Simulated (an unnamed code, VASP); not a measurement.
## Cross-check of Mo29S10 (MoS2 on Mo(110)) between VASP and the unnamed code

Wanted: the spread between two codes on one cell, functional and k mesh. The cell is taken from a series of runs on this material, whose earlier steps may have relaxed, scaled, displaced or heated it; both programs get it as it stands.

Main program and level: unnamed code; plane waves, with VASP 6.6.1 beside it; PBE with D3(BJ).

**1. Set-up**

The cell holds 39 atoms: 29 Mo and 10 S. Its edges and angles: a = 5.508 Å, b = 8.413 Å, c = 27.183 Å, α = 90.0°, β = 90.0°, γ = 70.9°. 1 layer(s) of MoS2 at its own lattice constant on a slab of Mo(110) strained in the plane by up to 2.7 % to a common cell of 44 A^2; gaps of 2.35 A as starting values, lowest layers held; (so at first; earlier steps may have moved the atoms), displaced by a Gaussian of 0.01 A. Lattice constants are starting values near those of PBE. Vacuum lies along c.

**2. The unnamed code: single point, PBE with D3(BJ)**

The unnamed code runs on its default PAW (the set named soft_2) files.

With cell and atoms fixed, the geometry can't cause a difference; cores, projectors, grids and the points listed under the comparison can.

Contents of input.yaml:

```yaml
crystal:
  lattice:
    - [5.50792, 0.0, 0.0]
    - [2.75396, 7.95, 0.0]
    - [0.0, 0.0, 27.18337]
  atoms:
    - { symbol: Mo, position: [0.83667, 0.6659, 0.27571] }
    - { symbol: Mo, position: [0.74751, 0.50109, 0.35726] }
    - { symbol: Mo, position: [0.8288, 0.66435, 0.43802] }
    - { symbol: Mo, position: [0.75224, 0.49751, 0.51741] }
    - { symbol: Mo, position: [0.33299, 0.66618, 0.27632] }
    - { symbol: Mo, position: [0.24811, 0.49978, 0.35778] }
    - { symbol: Mo, position: [0.33361, 0.66787, 0.43857] }
    - { symbol: Mo, position: [0.24841, 0.50046, 0.5167] }
    - { symbol: Mo, position: [0.66873, 0.33247, 0.27586] }
    - { symbol: Mo, position: [0.5818, 0.16633, 0.3583] }
    - { symbol: Mo, position: [0.66586, 0.33558, 0.43719] }
    - { symbol: Mo, position: [0.58661, 0.17352, 0.51325] }
    - { symbol: Mo, position: [0.16449, 0.33363, 0.27651] }
    - { symbol: Mo, position: [0.0848, 0.16643, 0.35778] }
    - { symbol: Mo, position: [0.16433, 0.33559, 0.4374] }
    - { symbol: Mo, position: [0.08416, 0.16164, 0.51385] }
    - { symbol: Mo, position: [0.49983, 0.00078, 0.27601] }
    - { symbol: Mo, position: [0.41675, 0.8319, 0.35797] }
    - { symbol: Mo, position: [0.49812, 0.99896, 0.43727] }
    - { symbol: Mo, position: [0.41429, 0.8338, 0.51956] }
    - { symbol: Mo, position: [0.99784, 0.00158, 0.27609] }
    - { symbol: Mo, position: [0.91582, 0.83395, 0.35808] }
    - { symbol: Mo, position: [0.00194, 0.99995, 0.43691] }
    - { symbol: Mo, position: [0.90609, 0.83446, 0.51241] }
    - { symbol: Mo, position: [0.7017, 0.42287, 0.64674] }
    - { symbol: S, position: [0.43544, 0.62584, 0.70204] }
    - { symbol: S, position: [0.44369, 0.61599, 0.58097] }
    - { symbol: Mo, position: [0.29777, 0.22648, 0.64886] }
    - { symbol: S, position: [0.03052, 0.42828, 0.70419] }
    - { symbol: S, position: [0.03969, 0.4231, 0.58629] }
    - { symbol: Mo, position: [0.90257, 0.02425, 0.64966] }
    - { symbol: S, position: [0.63274, 0.22789, 0.70571] }
    - { symbol: S, position: [0.63247, 0.21783, 0.59185] }
    - { symbol: Mo, position: [0.49927, 0.82482, 0.64459] }
    - { symbol: S, position: [0.24271, 0.02067, 0.70456] }
    - { symbol: S, position: [0.21894, 0.03508, 0.58763] }
    - { symbol: Mo, position: [0.10297, 0.62465, 0.64645] }
    - { symbol: S, position: [0.82974, 0.81935, 0.70384] }
    - { symbol: S, position: [0.84188, 0.82921, 0.59092] }
kpoints:
  mp_grid: { grid: [4, 3, 1] }
hamiltonian:
  xc: pbe
  dispersion: d3bj
scf:
  occupations: { method: fermi_dirac, width: 0.1 }
output:
  forces: true
  eigenvalues: true
```

Started as:

```bash
$ dft run input.yaml --threads 6 --pin off --max-ram 76800MiB --backend cuda --events-out ev --progress --plain --runs-dir out
```

Numbers of over 12 decimals in the logs are rounded to 6 here.

The program printed:

```text
Engine: dft, x86_64-unknown-linux-gnu
Pseudopotentials: kind: paw
Pseudopotential: Mo, paw, valence charge 14, recommended cutoff 420 eV (normal), Mo.paw
Pseudopotential: S, paw, valence charge 6, recommended cutoff 420 eV (normal), S.paw
Functional definition: PBE
  parameter kappa = 0.804
  parameter beta = 0.066725
  exchange = pbe_x(kappa = kappa, mu = beta*pi^2/3)
  correlation = pbe_c(beta = beta)
concurrent solve slots: 4 of 6 are kept, ahead of what memory takes: no pass of the eigensolver takes more rounds on 4
device memory: the entry about to start is reckoned to put 15.7 GiB on a device that reports 78.6 GiB free
GPU FFT provider: cuFFT
GPU libraries: cuBLAS 13.8.2, cuFFT 12.4.0, cuSOLVER 12.3.4
Crystal: 39 atoms, lattice volume = 1190.304 Å³
Basis set: ecut = 420 eV, 23257 PW (Γ), exchange–correlation on 80×120×384 points (8 copies of the dense FFT grid, shifted against one another)
Bands: 280, of which v1, the nominal top of the filled ones, is band 233 counted from 1 (232 counted from 0)
Symmetry: 1 space group operations
Space group: P1 (ITA 1), of the structure as read, at distance tolerance 1.1e-4 Å
k-points: 7 of 12 (time reversal used)
Non-local potential: Mo, projectors of the file, l = 0: 3, l = 1: 2, l = 2: 2, l = 3: 1
Non-local potential: S, projectors of the file, l = 0: 2, l = 1: 2, l = 2: 2
PAW form: soft (Blöchl's): semilocal exchange-correlation on the pseudo side does not see the compensation charge
PAW one-centre angular grid: Mo, 590 points (default); XC on 64 Gauss nodes
PAW one-centre angular grid: S, 110 points (default); XC on 64 Gauss nodes
Initial density: superposition of atomic densities (neutral atoms: chi_scale 0, normalization atom), corrected by the library's trained network
Initial wavefunctions: pseudopotential atomic-orbital guess
GPU buffer pool allocated for 460800 grid points (all kernels)
GPU transforms: local potential and band sums: pruned to the plane-wave sphere, on 40×60×192
Functional: x = pbe(κ = 0.804, μ = 0.219515), c = pbe(β = 0.066725)
SCF iter   1: F=—  HF=-152765.557400 eV  |F-HF|=—  |Δ(HF+E_count)|=         —  Δρ=1.06e-2  dr2=3.85e1  ethr=1.77e-3  ⟨swp⟩=9.3  Hψ=9869  notcnv=0
preconditioner: auto → LDOS  [metal: Δε(μ)=0.002 eV  Ē_g=5.414 eV  σ=0.100 eV  W_gap=0.00  n_scr=246 (ndim 8)  ℏωp=16.5 eV  f_vac=0.448  D(μ)=26.40/eV (n_scr^D=156)  β→1.0]
SCF iter   2: F=—  HF=-152765.064892 eV  |F-HF|=—  |Δ(HF+E_count)|=   4.93e-1  Δρ=4.18e-3  dr2=6.74e-1  ethr=1.77e-3  ⟨swp⟩=2.0  Hψ=2451  notcnv=0
SCF iter   3: F=—  HF=-152765.025052 eV  |F-HF|=—  |Δ(HF+E_count)|=   3.98e-2  Δρ=1.73e-3  dr2=1.58e-1  ethr=1.45e-4  ⟨swp⟩=2.7  Hψ=2975  notcnv=0
SCF iter   4: F=—  HF=-152765.012681 eV  |F-HF|=—  |Δ(HF+E_count)|=   1.24e-2  Δρ=4.54e-4  dr2=1.25e-2  ethr=3.39e-5  ⟨swp⟩=2.0  Hψ=2734  notcnv=0
SCF iter   5: F=—  HF=-152765.010279 eV  |F-HF|=—  |Δ(HF+E_count)|=   2.40e-3  Δρ=1.40e-4  dr2=1.08e-3  ethr=2.68e-6  ⟨swp⟩=2.6  Hψ=2891  notcnv=0
SCF iter   6: F=—  HF=-152765.011065 eV  |F-HF|=—  |Δ(HF+E_count)|=   7.86e-4  Δρ=5.08e-5  dr2=2.18e-4  ethr=2.31e-7  ⟨swp⟩=2.0  Hψ=2757  notcnv=0
SCF iter   7: F=—  HF=-152765.010016 eV  |F-HF|=—  |Δ(HF+E_count)|=   1.05e-3  Δρ=1.68e-5  dr2=1.89e-5  ethr=4.68e-8  ⟨swp⟩=2.0  Hψ=2556  notcnv=0
SCF iter   8: F=—  HF=-152765.011092 eV  |F-HF|=—  |Δ(HF+E_count)|=   1.08e-3  Δρ=5.18e-6  dr2=9.67e-7  ethr=4.06e-9  ⟨swp⟩=2.3  Hψ=2827  notcnv=0
SCF iter   9: F=—  HF=-152765.011092 eV  |F-HF|=—  |Δ(HF+E_count)|=   1.53e-7  Δρ=1.67e-6  dr2=1.01e-7  ethr=2.15e-11  ⟨swp⟩=10.4  Hψ=8838  notcnv=0
SCF iter  10: F=-152765.011092 eV  HF=-152765.011092 eV  |F-HF|=2.07e-9  |Δ(HF+E_count)|=   4.37e-8  Δρ=6.95e-7  dr2=2.68e-8  ethr=2.15e-11  ⟨swp⟩=4.0  Hψ=5806  notcnv=0
SCF 1 converged in 10 iterations: F = -152765.011092 eV  dr2 = 2.68e-8
  greatest PAW one-centre occupation: 0.998 electrons in one spin orbital (limit 2), on the Mo atom at site 23 (counted from 0), in its partial waves of l = 0
SCF converged after 10 iterations
Free energy (F): -152765.011092 eV
Harris-Foulkes:  -152765.011092 eV  (|F-HF|=2.07e-9)
Internal energy: -152764.088788 eV  (E = F + TS)
E sigma→0 (E₀):  -152764.549940 eV
Entropy (-TS):   -0.922304 eV (-23.649 meV/atom)
Fermi energy:    7.121939 eV
--- Per-component energies (eV) ---
  E_band       = -7333.702092
  E_kinetic    = 13865.973099
  E_local      = -585100.119082  (includes V_loc(G=0)·N_el)
  E_nonlocal   = 4433.199908
  E_hartree    = 285602.381151
  E_xc         = -6288.477860
  E_vxc        = -7511.079135  (∫ρ·V_xc dr)
  E_paw        = -98841.892078  (= ΣΔE_a)
  E_vpaw       = -4226.342300  (= ΣTr[D̂ρ^β])
  E_aug_tail   = 0.001242  (compensation charges beyond the density's cutoff)
  E_ewald      = 233585.608177
  E_disp       = -20.763344  (pairwise vdW)
  E_smearing   = -0.922304  (= −TS)
  E_closure    = 0.000000  (closes the sum)
[...]
k-point 1: bands = [... 229 lower, 7.1819, 7.2856, 7.3394, 7.3713, 7.4329, 7.5105, 7.5331, 7.6567, ... 43 higher]
  k-point 2: bands = [... 229 lower, 6.7728, 6.8531, 6.9498, 7.1087, 7.1492, 7.2056, 7.2555, 7.2832, ... 43 higher]
  k-point 6: bands = [... 229 lower, 6.5385, 6.5483, 6.6336, 6.7588, 6.8701, 6.9795, 7.0324, 7.1354, ... 43 higher]
```

Elapsed: 3 s, on 1 × NVIDIA H100 80GB HBM3 with 6 threads of AMD EPYC 7R13 (Zen 3), shared host; peak memory 1.3 GiB.

**3. VASP: single point, PBE with D3(BJ)**

The same cell, functional, mesh and smearing now go to VASP, with its own data sets.

Lines of VASP's logs that name or quote its potential files are left out.

Contents of INCAR:

```
SYSTEM = Mo29S10
PREC = Accurate
ENCUT = 400
EDIFF = 1E-06
NELM = 120
ISMEAR = -1
SIGMA = 0.1
LREAL = Auto
ALGO = Normal
GGA = PE
IVDW = 12
NBANDS = 272
LASPH = .TRUE.
LORBIT = 11
LWAVE = .FALSE.
LCHARG = .FALSE.
ISIF = 2
GGA_COMPAT = .FALSE.
KPAR = 4
```

Contents of POSCAR:

```
Mo29S10
1.0
    5.5079200000      0.0000000000      0.0000000000
    2.7539600000      7.9500000000      0.0000000000
    0.0000000000      0.0000000000     27.1833700000
Mo S
29 10
Direct
    0.8366700000      0.6659000000      0.2757100000
    0.7475100000      0.5010900000      0.3572600000
    0.8288000000      0.6643500000      0.4380200000
    0.7522400000      0.4975100000      0.5174100000
    0.3329900000      0.6661800000      0.2763200000
    0.2481100000      0.4997800000      0.3577800000
    0.3336100000      0.6678700000      0.4385700000
    0.2484100000      0.5004600000      0.5167000000
    0.6687300000      0.3324700000      0.2758600000
    0.5818000000      0.1663300000      0.3583000000
    0.6658600000      0.3355800000      0.4371900000
    0.5866100000      0.1735200000      0.5132500000
    0.1644900000      0.3336300000      0.2765100000
    0.0848000000      0.1664300000      0.3577800000
    0.1643300000      0.3355900000      0.4374000000
    0.0841600000      0.1616400000      0.5138500000
    0.4998300000      0.0007800000      0.2760100000
    0.4167500000      0.8319000000      0.3579700000
    0.4981200000      0.9989600000      0.4372700000
    0.4142900000      0.8338000000      0.5195600000
    0.9978400000      0.0015800000      0.2760900000
    0.9158200000      0.8339500000      0.3580800000
    0.0019400000      0.9999500000      0.4369100000
    0.9060900000      0.8344600000      0.5124100000
    0.7017000000      0.4228700000      0.6467400000
    0.2977700000      0.2264800000      0.6488600000
    0.9025700000      0.0242500000      0.6496600000
    0.4992700000      0.8248200000      0.6445900000
    0.1029700000      0.6246500000      0.6464500000
    0.4354400000      0.6258400000      0.7020400000
    0.4436900000      0.6159900000      0.5809700000
    0.0305200000      0.4282800000      0.7041900000
    0.0396900000      0.4231000000      0.5862900000
    0.6327400000      0.2278900000      0.7057100000
    0.6324700000      0.2178300000      0.5918500000
    0.2427100000      0.0206700000      0.7045600000
    0.2189400000      0.0350800000      0.5876300000
    0.8297400000      0.8193500000      0.7038400000
    0.8418800000      0.8292100000      0.5909200000
```

Contents of KPOINTS:

```
Automatic mesh
0
Gamma
4 3 1
0 0 0
```

The projector-augmented-wave data sets are Mo_sv and S (PBE family, release 64).

Started as:

```bash
$ mpirun -np 4 vasp_std
```

The program printed:

```text
[banner, memory and clock lines left out]
running    4 mpi-ranks, on    1 nodes
[...]
LDA part: xc-table for (Slater+PW92), standard interpolation
|                                                                             |
|           W    W    AA    RRRRR   N    N  II  N    N   GGGG   !!!           |
|           W    W   A  A   R    R  NN   N  II  NN   N  G    G  !!!           |
|           W    W  A    A  R    R  N N  N  II  N N  N  G       !!!           |
|           W WW W  AAAAAA  RRRRR   N  N N  II  N  N N  G  GGG   !            |
|           WW  WW  A    A  R   R   N   NN  II  N   NN  G    G                |
|           W    W  A    A  R    R  N    N  II  N    N   GGGG   !!!           |
|                                                                             |
|     Your reciprocal lattice and k-lattice belong to different lattice       |
|     classes:                                                                |
|                                                                             |
|        The reciprocal lattice is base centered orthorhombic,                |
|        whereas your k-lattice is simple monoclinic.                         |
|                                                                             |
|     Results are often still useful ...                                      |
|                                                                             |

 POSCAR, INCAR and KPOINTS ok, starting setup
[...]
entering main loop
       N       E                     dE             d eps       ncg     rms          rms(c)
DAV:   1     0.453062340051E+04    0.45306E+04   -0.26152E+05  4744   0.132E+03
DAV:   2    -0.127248719362E+03   -0.46579E+04   -0.45363E+04  4288   0.432E+02
DAV:   3    -0.373253194647E+03   -0.24600E+03   -0.23785E+03  5272   0.806E+01
DAV:   4    -0.383657275505E+03   -0.10404E+02   -0.10096E+02  4800   0.133E+01
[...]
DAV:  42    -0.357366582049E+03   -0.49052E-05   -0.30901E-07  2256   0.983E-04    0.136E-03
DAV:  43    -0.357366584292E+03   -0.22425E-05   -0.14953E-07  2200   0.756E-04    0.110E-03
DAV:  44    -0.357366585189E+03   -0.89699E-06   -0.61144E-08  2192   0.471E-04
   1 F= -.37812665E+03 E0= -.37766540E+03  d E =-.922500E+00
```

Hardware: 4 MPI ranks of Intel Xeon 6975P-C (Granite Rapids), shared host.

Parts of OUTCAR (step 3):

```text
 Edisp (eV)  -20.76007

  Total     -32.87181   -44.54618     6.65598    -3.22185    -1.23899     0.33654
  in kB     -44.24621   -59.96019     8.95910    -4.33668    -1.66770     0.45299
  external pressure =      -31.75 kB  Pullay stress =        0.00 kB

 POSITION                                       TOTAL-FORCE (eV/Angst)
 -----------------------------------------------------------------------------------
      6.44217      5.29391      7.49473        -0.058164      0.058736      1.073331
      5.49721      3.98367      9.71153         0.020559     -0.096880     -0.782517
      6.39456      5.28158     11.90686        -0.031335     -0.152480     -0.074542
      5.51340      3.95520     14.06495        -0.142451     -0.247140     -0.934311
      3.66872      5.29613      7.51131         0.037429      0.031126      0.828581
      2.74294      3.97325      9.72567         0.056366      0.081946     -0.771929
      3.67678      5.30957     11.92181         0.018077      0.004264     -0.240239
      2.74647      3.97866     14.04565        -0.068619      0.097394     -0.898199
      4.59892      2.64314      7.49880        -0.034256      0.046407      0.999619
      3.66257      1.32232      9.73980         0.147413     -0.057987     -1.137997
      4.59168      2.66786     11.88430        -0.010273      0.124539     -0.141971
      3.70887      1.37948     13.95186        -0.236385     -0.216291     -2.107922
      1.82480      2.65236      7.51647         0.036237      0.031713      0.782439
      0.92541      1.32312      9.72567        -0.140648      0.043625     -0.901972
[...]
-----------------------------------------------------------------------------------
    total drift:                               -0.000208     -0.000451      0.000963

  FREE ENERGIE OF THE ION-ELECTRON SYSTEM (eV)
  ---------------------------------------------------
  free  energy   TOTEN  =      -378.1266534875 eV

  energy  without entropy=     -377.2041530931  energy(sigma->0) =     -377.66540329

[... 2 further parts left out ...]
[key lines of the parts left out:]
E-fermi :   3.6797
```

**4. Differences**

Known differences besides the potentials themselves: the cutoff is 420 eV in the unnamed code and 400 eV in VASP (PREC = Accurate, projectors in real space). Total energies have different zeros and are not compared.

Forces on 9 of the 39 atoms, those with the largest forces and the largest differences (eV/Å; atoms numbered as in POSCAR):

```csv
atom,"unnamed code x, y, z","VASP x, y, z"
Mo12,"-0.233, -0.213, -2.135","-0.236, -0.216, -2.108"
Mo16,"-0.216, 0.624, -1.400","-0.213, 0.628, -1.387"
Mo22,"-0.022, -0.072, -1.182","-0.023, -0.072, -1.189"
Mo24,"0.315, 0.072, -2.553","0.318, 0.073, -2.525"
Mo25,"0.030, 0.035, 0.184","0.029, 0.033, 0.213"
Mo26,"-0.058, -0.004, 0.391","-0.055, -0.003, 0.418"
S35,"0.342, 0.285, 2.077","0.339, 0.284, 2.071"
S37,"0.141, -0.466, 1.507","0.141, -0.464, 1.506"
S39,"-0.361, 0.004, 2.452","-0.358, 0.004, 2.445"
```

The forces differ by 8.8 meV/Å r.m.s., which is 1.5 % of the r.m.s. force of 0.602 eV/Å (both taken over all components). Where the cell holds vacuum, a pressure given here is an average over it and none of the material.

**5. Outcome**

```
r.m.s. force difference (single point, PBE with D3(BJ)) : 1.5 % of the r.m.s. force
```

What this shows: The r.m.s. force difference is 1.5 % of the r.m.s. force (single point, PBE with D3(BJ)), within the 3 % picked in this series as the mark of a large difference. Such differences can come from data sets, numerical settings and the points named under the comparisons, not from the functional's error against experiment.

[Lines on the potential files, build, host, timing and source positions are cut from VASP's logs without a mark.]

[Logs are printed without paths, hosts, clocks, repeated set-up lines and the standing remarks that a program may print on its own settings, such as how far it seeks lower states.]

[Hosts, paths, dates, database ids (printed as entryN), source tags and the programs' standing remarks are cut or masked in the printed files.]

[VASP runs that did not converge can be left out without a line of their own.]
